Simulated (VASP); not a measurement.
Given:

```
PbO
1.0
    4.07178     0.00000     0.00000
    0.00000     4.05393     0.00000
    0.00000     0.00000     5.15519
Pb O
2 2
Cartesian
  2.03589   0.00000   3.94372
  0.00000   2.02697   1.21147
  2.03589   2.02697   0.00000
  0.02841   0.00000   0.00000
```

Calculation: PBE GGA, VASP's PBE PAW potentials (set 64) (plane waves; VASP). Settings: 520 eV cut-off, 5×5×4 Γ-centred mesh, Gaussian smearing of 0.050 eV, potentials Pb_d O.

### Question
Which forces act on the atoms, in eV/Å?

### Answer

```
atom      Fx     Fy      Fz
----  ------  -----  ------
Pb1    0.057  0.000   0.418
Pb2    0.016  0.000  -0.424
O3     0.082  0.000   0.026
O4    -0.155  0.000  -0.020
```

### Question
Give the stress tensor in GPa (positive for a compressed cell).

### Answer

```
-0.74   0.00  -0.12
 0.00  -0.53   0.00
-0.12   0.00  -0.84
```
The pressure is its mean diagonal, -0.70 GPa.

The compound is PbO in the litharge structure. The cell was not relaxed at this level.
